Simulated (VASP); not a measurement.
**CuPd2F with PBE: from relaxation to properties**

What structure does CuPd2F take at this level, and what are its properties? The steps: full relaxation (PBE), second relaxation, density, ELF and potential (PBE), band structure (PBE), total and projected DOS (PBE), band structure (TB-mBJ) and bands along the symmetry lines (PBE + SOC). The cell is generated by rule, not measured, and may not be a known phase. Left out of this account: 1 further run (elastic: elastic constants of a metal on too coarse a mesh).

Program: VASP 6.6.1. Level of theory: PBE, no spin polarisation; plane waves and PAW (Cu, Pd, F), in the first sound run; inputs show where later runs differ. Results are calculated unless marked as measured.

## Step 1: Starting point

Before any relaxation, the start is as follows. It takes space group P6/mmm (No. 191, hexagonal). The conventional cell has a = 3.313 Å, b = 3.313 Å, c = 3.734 Å, α = 90.00°, β = 90.00°, γ = 120.00°. Nearest to Cu lie 2 F at 1.87 Å. Pd has 3 F at 1.91 Å and 3 Pd at 1.91 Å nearest. Nearest to F lie 2 Cu at 1.87 Å and 6 Pd at 1.91 Å. Farther neighbours and most contacts between anions are not listed.

Structure file:

```cif
data_structure
_symmetry_space_group_name_H-M 'P6/mmm'
_symmetry_Int_Tables_number 191
_cell_length_a 3.3131
_cell_length_b 3.3131
_cell_length_c 3.7339
_cell_angle_alpha 90.000
_cell_angle_beta 90.000
_cell_angle_gamma 120.000
_cell_volume 35.49
loop_
_atom_site_label
_atom_site_type_symbol
_atom_site_symmetry_multiplicity
_atom_site_Wyckoff_symbol
_atom_site_fract_x
_atom_site_fract_y
_atom_site_fract_z
_atom_site_occupancy
Cu1 Cu 1 b 0.00000 0.00000 0.50000 1
Pd1 Pd 2 c 0.33333 0.66667 0.00000 1
F1 F 1 a 0.00000 0.00000 0.00000 1
```

## Step 2: Full relaxation (PBE)

Properties are meant for the cell that this level of theory prefers, so cell and atoms are relaxed first (ISIF = 3) until forces and stress are small; EDIFFG sets the threshold. PBE, the usual starting point, adds the gradient of the density.

INCAR reads:

```
SYSTEM = CuPd2F
PREC = Accurate
ENCUT = 520
EDIFF = 1E-06
NELM = 100
ISMEAR = 0
SIGMA = 0.05
LREAL = .FALSE.
ALGO = Normal
GGA = PE
LORBIT = 11
LWAVE = .FALSE.
LCHARG = .FALSE.
KPAR = 2
IBRION = 2
NSW = 60
ISIF = 3
EDIFFG = -0.01
```

POSCAR reads:

```
CuPd2F
1.0
    3.3131087800      0.0000000000      0.0000000000
   -1.6565543900      2.8692363700      0.0000000000
    0.0000000000      0.0000000000      3.7338728400
Cu Pd F
1 2 1
Direct
    0.0000000000      0.0000000000      0.5000000000
    0.3333333300      0.6666666700      0.0000000000
    0.6666666700      0.3333333300      0.0000000000
    0.0000000000      0.0000000000      0.0000000000
```

KPOINTS reads:

```
Automatic mesh
0
Gamma
8 8 6
0 0 0
```

The projector-augmented-wave data sets are Cu, Pd and F (PBE family, release 64).

Started as:

```bash
$ mpirun -np 2 vasp_std
```

The log of the run:

```text
[banner, memory and clock lines left out]
running    2 mpi-ranks, on    1 nodes
 distrk:  each k-point on    1 cores,    2 groups
 distr:  one band on    1 cores,    1 groups

 POSCAR found type information on POSCAR CuPdF
 POSCAR found :  3 types and       4 ions
 LDA part: xc-table for (Slater+PW92), standard interpolation
 POSCAR, INCAR and KPOINTS ok, starting setup
 FFT: planning ... GRIDC
 FFT: planning ... GRID_SOFT
 FFT: planning ... GRID
 WAVECAR not read
 entering main loop
       N       E                     dE             d eps       ncg     rms          rms(c)
DAV:   1     0.342212662104E+03    0.34221E+03   -0.19777E+04  1968   0.235E+03
DAV:   2     0.262544893986E+02   -0.31596E+03   -0.30438E+03  1959   0.468E+02
DAV:   3     0.574147592557E+01   -0.20513E+02   -0.19937E+02  2127   0.126E+02
DAV:   4     0.531021404772E+01   -0.43126E+00   -0.43061E+00  2064   0.169E+01
DAV:   5     0.529391413108E+01   -0.16300E-01   -0.16298E-01  2689   0.336E+00    0.722E+01
DAV:   6     0.563762154968E+01    0.34371E+00   -0.27834E+01  2406   0.136E+02    0.346E+01
DAV:   7     0.483648327379E+01   -0.80114E+00   -0.24738E+01  2250   0.212E+02    0.410E+01
DAV:   8     0.697969427088E+01    0.21432E+01   -0.20410E+01  2313   0.107E+02    0.508E+00
DAV:   9     0.730365076589E+01    0.32396E+00   -0.96503E-01  2668   0.289E+01    0.329E+00
DAV:  10     0.740312940735E+01    0.99479E-01   -0.34312E-01  2578   0.195E+01    0.586E-01
DAV:  11     0.738287480533E+01   -0.20255E-01   -0.14053E-01  2790   0.105E+01    0.216E+00
DAV:  12     0.740628617736E+01    0.23411E-01   -0.14397E-01  2491   0.923E+00    0.317E-01
DAV:  13     0.740555234449E+01   -0.73383E-03   -0.87777E-03  2811   0.205E+00    0.453E-01
DAV:  14     0.740686865317E+01    0.13163E-02   -0.28721E-03  2634   0.160E+00    0.114E-01
DAV:  15     0.740700181987E+01    0.13317E-03   -0.29195E-04  2819   0.356E-01    0.886E-02
DAV:  16     0.740704492526E+01    0.43105E-04   -0.47480E-05  2612   0.207E-01    0.558E-02
DAV:  17     0.740706614854E+01    0.21223E-04   -0.52556E-05  2558   0.223E-01    0.842E-03
DAV:  18     0.740706657809E+01    0.42955E-06   -0.52426E-06  1993   0.424E-02
   1 F= 0.74070666E+01 E0= 0.74085981E+01  d E =0.740707E+01
 curvature:   0.00 expect dE= 0.000E+00 dE for cont linesearch  0.000E+00
 trial: gam= 0.00000 g(F)=  0.542E-43 g(S)=  0.240E+03 ort = 0.000E+00 (trialstep = 0.100E+01)
 search vector abs. value=  0.240E+03
 bond charge predicted
       N       E                     dE             d eps       ncg     rms          rms(c)
DAV:   1    -0.405092021609E+03   -0.41250E+03   -0.18090E+04  3185   0.577E+02    0.945E+01
DAV:   2    -0.134567713263E+03    0.27052E+03   -0.11004E+03  1959   0.205E+02    0.853E+01
DAV:   3     0.899498364851E+02    0.22452E+03   -0.21500E+02  1875   0.985E+01    0.372E+01
DAV:   4     0.114495346777E+03    0.24546E+02   -0.69113E+01  2234   0.532E+01    0.421E+01
DAV:   5     0.108110818192E+03   -0.63845E+01   -0.30308E+02  1995   0.544E+01    0.256E+01
DAV:   6     0.114219875310E+03    0.61091E+01   -0.40116E+00  2262   0.113E+01    0.150E+01
DAV:   7     0.117970898285E+03    0.37510E+01   -0.86337E-01  2110   0.668E+00    0.132E+01
DAV:   8     0.120845833476E+03    0.28749E+01   -0.67954E+00  1982   0.164E+01    0.890E+00
DAV:   9     0.120727340110E+03   -0.11849E+00   -0.12859E+00  2236   0.402E+00    0.114E+01
DAV:  10     0.121497997273E+03    0.77066E+00   -0.87777E+00  2127   0.649E+00    0.573E+00
DAV:  11     0.121481586414E+03   -0.16411E-01   -0.21423E+00  1868   0.445E+00    0.702E+00
DAV:  12     0.120528275689E+03   -0.95331E+00   -0.15790E+01  2007   0.866E+00    0.104E+01
DAV:  13     0.121421998713E+03    0.89372E+00   -0.41917E-01  1953   0.480E+00    0.711E+00
DAV:  14     0.121613396460E+03    0.19140E+00   -0.19478E-01  2050   0.199E+00    0.482E+00
DAV:  15     0.121590943669E+03   -0.22453E-01   -0.12298E-02  2065   0.501E-01    0.517E+00
DAV:  16     0.121700030117E+03    0.10909E+00   -0.40435E-01  1903   0.164E+00    0.160E+00
DAV:  17     0.121684957894E+03   -0.15072E-01   -0.14733E-02  2179   0.490E-01    0.114E+00
DAV:  18     0.121680445259E+03   -0.45126E-02   -0.19061E-03  1893   0.174E-01    0.114E+00
DAV:  19     0.121686208158E+03    0.57629E-02   -0.18455E-02  1982   0.363E-01    0.962E-01
DAV:  20     0.121687559738E+03    0.13516E-02   -0.76206E-03  1942   0.346E-01    0.821E-01
DAV:  21     0.121686999582E+03   -0.56016E-03   -0.58242E-03  2089   0.271E-01    0.906E-01
DAV:  22     0.121688386307E+03    0.13867E-02   -0.42670E-03  2039   0.184E-01    0.305E-01
DAV:  23     0.121688264696E+03   -0.12161E-03   -0.30340E-03  2199   0.120E-01    0.204E-01
DAV:  24     0.121688425946E+03    0.16125E-03   -0.74276E-05  1840   0.567E-02    0.182E-01
DAV:  25     0.121688579529E+03    0.15358E-03   -0.46552E-04  2037   0.525E-02    0.301E-02
DAV:  26     0.121688463176E+03   -0.11635E-03   -0.84294E-05  2138   0.255E-02    0.488E-02
DAV:  27     0.121688417069E+03   -0.46107E-04   -0.55686E-05  1700   0.185E-02    0.219E-02
DAV:  28     0.121688432172E+03    0.15103E-04   -0.49409E-06  1221   0.806E-03    0.442E-03
DAV:  29     0.121688425679E+03   -0.64936E-05   -0.23207E-06   927   0.431E-03    0.176E-02
DAV:  30     0.121688430406E+03    0.47270E-05   -0.23476E-06   920   0.375E-03    0.477E-03
DAV:  31     0.121688425679E+03   -0.47262E-05   -0.11492E-07   920   0.121E-03    0.243E-03
DAV:  32     0.121688423943E+03   -0.17367E-05   -0.35218E-08   920   0.600E-04    0.136E-03
DAV:  33     0.121688423100E+03   -0.84271E-06   -0.86197E-09   920   0.405E-04
   2 F= 0.12168842E+03 E0= 0.12169603E+03  d E =0.114281E+03
[... from here on, the cycles between the ionic steps are left out ...]
   3 F= -.12761837E+02 E0= -.12759378E+02  d E =-.201689E+02
   4 F= -.13382601E+02 E0= -.13379612E+02  d E =-.207897E+02
   5 F= -.13721783E+02 E0= -.13718275E+02  d E =-.211288E+02
   6 F= -.13730779E+02 E0= -.13727120E+02  d E =-.211378E+02
   7 F= -.13727895E+02 E0= -.13724130E+02  d E =-.211350E+02
   8 F= -.13809231E+02 E0= -.13805970E+02  d E =-.813362E-01
   9 F= -.13833933E+02 E0= -.13830593E+02  d E =-.106038E+00
  10 F= -.13835512E+02 E0= -.13832298E+02  d E =-.107617E+00
  11 F= -.13835515E+02 E0= -.13832284E+02  d E =-.107620E+00
 curvature:  -0.61 expect dE=-0.325E-04 dE for cont linesearch -0.298E-04
 ZBRENT: accuracy reached
 trial: gam= 0.00000 g(F)=  0.274E-43 g(S)=  0.537E-04 ort =-0.247E-02 (trialstep = 0.999E+00)
 search vector abs. value=  0.537E-04
 bond charge predicted
       N       E                     dE             d eps       ncg     rms          rms(c)
DAV:   1    -0.138358454874E+02   -0.32958E-03   -0.92062E-03  1840   0.795E-01    0.148E-01
DAV:   2    -0.138370129153E+02   -0.11674E-02   -0.57891E-03  2824   0.192E+00    0.423E-01
DAV:   3    -0.138356548471E+02    0.13581E-02   -0.45275E-03  2605   0.200E+00    0.904E-02
DAV:   4    -0.138355667782E+02    0.88069E-04   -0.32942E-04  2636   0.421E-01    0.359E-02
DAV:   5    -0.138355467784E+02    0.20000E-04   -0.46458E-05  2635   0.188E-01    0.829E-03
DAV:   6    -0.138355469242E+02   -0.14578E-06   -0.31695E-06  1319   0.352E-02
  12 F= -.13835547E+02 E0= -.13832331E+02  d E =-.315810E-04
 trial-energy change:   -0.000032  1 .order   -0.000034   -0.000054   -0.000015
 step:   1.3888(harm=  1.3888)  dis= 0.00000  next Energy=   -13.835553 (dE=-0.373E-04)
 reached required accuracy - stopping structural energy minimisation
```

It took 2.3 min on 2 MPI ranks of Intel Xeon 6975P-C (Granite Rapids), shared host; peak memory 0.35 GiB; 4.5 min of CPU time.

Lines that name or quote the potential files are left out of all logs, and their timing lines are given in words.

Parts of OUTCAR (step 2):

```text
ion  position               nearest neighbor table
   1  0.000  0.000  0.500-   4 1.87   4 1.87   2 2.67   2 2.67   3 2.67   3 2.67   3 2.67   3 2.67
                             2 2.67   2 2.67   3 2.67   3 2.67   2 2.67   2 2.67
   2  0.333  0.667  0.000-   4 1.91   3 1.91   3 1.91   4 1.91   4 1.91   3 1.91   1 2.67   1 2.67
                             1 2.67   1 2.67   1 2.67   1 2.67
   3  0.667  0.333  0.000-   4 1.91   2 1.91   2 1.91   4 1.91   4 1.91   2 1.91   1 2.67   1 2.67
                             1 2.67   1 2.67   1 2.67   1 2.67
   4  0.000  0.000  0.000-   1 1.87   1 1.87   3 1.91   2 1.91   3 1.91   2 1.91   3 1.91   2 1.91

  LATTYP: Found a hexagonal cell.
 ALAT       =     3.3131087800
 C/A-ratio  =     1.1269997721

 Subroutine GETGRP returns: Found 24 space group operations
 (whereof 24 operations were pure point group operations)

The static configuration has the point symmetry D_6h.

 Found     40 irreducible k-points:

   k-points           NKPTS =     40   k-points in BZ     NKDIM =     40   number of bands    NBANDS=     23

   dimension x,y,z NGX =    28 NGY =   28 NGZ =   28
   dimension x,y,z NGXF=    56 NGYF=   56 NGZF=   56

   ENCUT  =  520.0 eV  38.22 Ry    6.18 a.u.   6.16  6.16  6.94*2*pi/ulx,y,z

   NELECT =      38.0000    total number of electrons

 k-points in reciprocal lattice and weights: Automatic mesh
   0.00000000  0.00000000  0.00000000       0.003
   0.12500000  0.00000000  0.00000000       0.016
   0.25000000  0.00000000  0.00000000       0.016
   0.37500000  0.00000000  0.00000000       0.016
   0.50000000  0.00000000  0.00000000       0.008
   0.12500000  0.12500000  0.00000000       0.016
   0.25000000  0.12500000  0.00000000       0.031
   0.37500000  0.12500000  0.00000000       0.031
   0.25000000  0.25000000  0.00000000       0.016
[...]
0.25000000  0.25000000  0.50000000       0.016
   0.37500000  0.25000000  0.50000000       0.016

 average (electrostatic) potential at core
       1 -64.7442       2 -73.9477       3 -73.9477       4 -76.2631

 E-fermi :   5.6346

 k-point     1 :       0.0000    0.0000    0.0000
  band No.  band energies     occupation
    ...
     16       4.8860      2.00000
     17       4.9911      2.00000
     18       4.9911      2.00000
     19       5.3644      2.00000
     20       5.3644      2.00000
     21      12.5048      0.00000
     22      12.5831      0.00000
     23      12.7211      0.00000

 k-point     2 :       0.1250    0.0000    0.0000
  band No.  band energies     occupation
    ...
     16       4.8761      2.00000
     17       4.9000      2.00000
     18       5.0658      2.00000
     19       5.2435      2.00000
     20       5.3724      2.00000
     21      11.1093      0.00000
     22      11.8810      0.00000
     23      12.4105      0.00000

 k-point     3 :       0.2500    0.0000    0.0000
  band No.  band energies     occupation
    ...
     16       4.8190      2.00000
     17       4.9243      2.00000
     18       4.9821      2.00000
     19       5.2268      2.00000
     20       5.3931      2.00000
     21       9.3145      0.00000
     22      10.9599      0.00000
     23      12.0525      0.00000

  Total       -0.0010921     -0.0010921      0.0204107      0.0000000     -0.0000000      0.0000000
  in kB       -0.0285685     -0.0285685      0.5339069      0.0000000     -0.0000000      0.0000000
  external PRESSURE =       0.1589233 kB  Pullay stress =       0.0000000 kB

  energy-cutoff  :      520.00
  volume of cell :       61.25
      direct lattice vectors                 reciprocal lattice vectors
     4.334893961  0.000000000  0.000000000     0.230686150  0.133186711  0.000000000
    -2.167446980  3.754128295  0.000000000     0.000000000  0.266373422  0.000000000
     0.000000000 -0.000000000  3.763708392     0.000000000 -0.000000000  0.265695398

 POSITION                                       TOTAL-FORCE (eV/Angst)
 -----------------------------------------------------------------------------------
      4.33489     -0.00000      1.88185         0.000000     -0.000000      0.000000
     -0.00000      2.50275      0.00000         0.000000      0.000000      0.000000
      2.16745      1.25138      0.00000        -0.000000     -0.000000     -0.000000
      4.33489     -0.00000      3.76371         0.000000     -0.000000      0.000000
 -----------------------------------------------------------------------------------
    total drift:                                0.000000      0.000000      0.000000

  FREE ENERGIE OF THE ION-ELECTRON SYSTEM (eV)
  ---------------------------------------------------
  free  energy   TOTEN  =       -13.8355469242 eV

  energy  without entropy=      -13.8291152828  energy(sigma->0) =      -13.83233110

 reached required accuracy - stopping structural energy minimisation

 total charge
# of ion       s       p       d       tot
------------------------------------------
    1        0.318   0.228   9.273   9.819
    2        0.414   0.275   8.645   9.333
    3        0.414   0.275   8.645   9.333
    4        1.837   4.383   0.000   6.219
--------------------------------------------------
tot          2.983   5.160  26.562  34.705

[... 3 further parts left out ...]
```

This run has no spin polarisation, although Cu can carry a moment. LASPH is off, so gradient terms of the non-spherical density inside the spheres are left out; for open d or f shells this can shift gaps and moments. After so large a change of volume the plane waves of the start cell no longer fit, so the final stress carries a basis-set error. The run keeps the 24 symmetry operations of its start, so it cannot find a distortion of lower symmetry.

The steps of the relaxation:

| step | energy less that of the first step (eV) | largest force (eV/Å) | pressure (GPa) | volume (Å³) |
| --- | --- | --- | --- | --- |
| 1 | 0.0000 | 0.0000 | 331.67 | 35.49 |
| 2 | 114.2814 | 0.0000 | -253.13 | 218.32 |
| 3 | -20.1689 | 0.0000 | 31.59 | 54.71 |
| 4 | -20.7897 | 0.0000 | 16.37 | 57.99 |
| 5 | -21.1288 | 0.0000 | 0.67 | 62.59 |
| 6 | -21.1378 | 0.0000 | -1.74 | 63.44 |
| 7 | -21.1350 | 0.0000 | -3.43 | 64.10 |
| 8 | -21.2163 | 0.0000 | -1.91 | 62.59 |
| 9 | -21.2410 | 0.0000 | 0.23 | 60.96 |
| 10 | -21.2426 | 0.0000 | -0.20 | 61.30 |
| 11 | -21.2426 | 0.0000 | 0.01 | 61.24 |
| 12 | -21.2426 | 0.0000 | 0.02 | 61.25 |

```
     cell as run  before  after   change
           a (Å)   3.313  4.335  +30.8 %
           b (Å)   3.313  4.335  +30.8 %
           c (Å)   3.734  3.764   +0.8 %
volume (Å³/atom)    8.87  15.31  +72.6 %
```

Final coordinates:

```cif
data_structure
_symmetry_space_group_name_H-M 'P 1'
_symmetry_Int_Tables_number 1
_cell_length_a 4.3349
_cell_length_b 4.3349
_cell_length_c 3.7637
_cell_angle_alpha 90.000
_cell_angle_beta 90.000
_cell_angle_gamma 120.000
_cell_volume 61.25
loop_
_atom_site_label
_atom_site_type_symbol
_atom_site_fract_x
_atom_site_fract_y
_atom_site_fract_z
_atom_site_occupancy
Cu1 Cu 0.00000 0.00000 0.50000 1
Pd2 Pd 0.33333 0.66667 0.00000 1
Pd3 Pd 0.66667 0.33333 0.00000 1
F4 F 0.00000 0.00000 0.00000 1
```

This step gave:

```yaml
electrons: 38
bands: 23
irreducible_k_points: 40
symmetry_operations: 24
free_energy_toten: -13.84 eV
energy_at_zero_smearing: -13.83 eV
fermi_energy: 5.635 eV
pressure: 0.01589 GPa
metallic: yes
scf_cycles_over_all_ionic_steps: 161
```

It ends with forces that vanish by symmetry and a pressure of 0.02 GPa.

(Part 1 of 5 ends here.)

[Lines on the potential files, build, host, timing and source positions are cut from VASP's logs without a mark.]

[Logs are printed without paths, hosts, clocks, repeated set-up lines and the standing remarks that a program may print on its own settings, such as how far it seeks lower states.]

[Hosts, paths, dates, database ids (printed as entryN), source tags and the programs' standing remarks are cut or masked in the printed files.]

[A measured line is paired with the nearest computed mode of its activity, which favours agreement.]

[In band tables of VASP the shares of atoms and orbitals are scaled to a sum of 1 inside the atoms' spheres.]
